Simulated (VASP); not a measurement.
A convergence study with VASP on CsI (CsCl type): one setting is varied, all else stays as given below, so the limit is that of these other settings. The cell's lengths are 1 % over those of the tabulated start and one atom is moved, so it is off equilibrium.

```
CsI
1.0
    4.61570     0.00000     0.00000
    0.00000     4.61570     0.00000
    0.00000     0.00000     4.61570
Cs I
1 1
Direct
  0.00000   0.00000   0.00000
  0.51313   0.50000   0.50000
```

All values below come from PBE GGA, VASP's PBE PAW potentials (set 64) (plane waves; VASP 6.6.1). The tightest run used: 1000 eV cut-off, 7×7×7 Γ-centred mesh, Gaussian smearing of 0.050 eV, potentials Cs_sv I.

Unless said otherwise, spin-orbit coupling is left out, though it shifts the bands of the heavy elements here. Gaps are read on the run's mesh, which can miss a band edge.

Problem. The settings run are ENCUT = 150; ENCUT = 200; ENCUT = 250; ENCUT = 300; ENCUT = 350; ENCUT = 400; ENCUT = 450; ENCUT = 500; ENCUT = 550; ENCUT = 600; ENCUT = 650; ENCUT = 700; ENCUT = 750; ENCUT = 800; ENCUT = 850; ENCUT = 1000. From which on does the stress (every component) stay within 0.1 GPa of the tightest run?

Solution. From ENCUT = 250 on: it is off by 0.03 there and by no more than 0.1 in any finer run, while ENCUT = 200 is off by 0.29.
| setting | E (eV/atom) | pressure (GPa) | largest force (eV/Å) | gap on the mesh (eV) | plane waves | difference judged (GPa) |
|---|---|---|---|---|---|---|
| ENCUT = 150 | -2.7134 | -2.03 | 0.036 | 3.788 | 437 | 2.42 |
| ENCUT = 200 | -2.7176 | 0.11 | 0.040 | 3.795 | 642 | 0.29 |
| ENCUT = 250 | -2.7193 | 0.36 | 0.040 | 3.798 | 896 | 0.03 |
| ENCUT = 300 | -2.7190 | 0.36 | 0.040 | 3.798 | 1189 | 0.03 |
| ENCUT = 350 | -2.7187 | 0.37 | 0.040 | 3.798 | 1474 | 0.03 |
| ENCUT = 400 | -2.7187 | 0.38 | 0.040 | 3.798 | 1806 | 0.01 |
| ENCUT = 450 | -2.7187 | 0.39 | 0.040 | 3.798 | 2164 | 0.01 |
| ENCUT = 500 | -2.7187 | 0.39 | 0.040 | 3.798 | 2517 | 0.01 |
| ENCUT = 550 | -2.7187 | 0.39 | 0.040 | 3.798 | 2902 | 0.01 |
| ENCUT = 600 | -2.7187 | 0.39 | 0.040 | 3.798 | 3307 | 0.00 |
| ENCUT = 650 | -2.7187 | 0.40 | 0.040 | 3.798 | 3755 | 0.00 |
| ENCUT = 700 | -2.7188 | 0.40 | 0.040 | 3.798 | 4164 | 0.00 |
| ENCUT = 750 | -2.7188 | 0.40 | 0.040 | 3.798 | 4625 | 0.00 |
| ENCUT = 800 | -2.7188 | 0.40 | 0.040 | 3.798 | 5067 | 0.00 |
| ENCUT = 850 | -2.7187 | 0.40 | 0.040 | 3.798 | 5559 | 0.00 |
| ENCUT = 1000 | -2.7187 | 0.40 | 0.040 | 3.798 | 7077 | 0.00 |

Left out are rungs that failed or repeat a setting and relaxations that didn't move; long series are thinned to 24 rows.

The compound is CsI in the CsCl type structure. The cell was not relaxed at this level, it is distorted from the ideal structure.
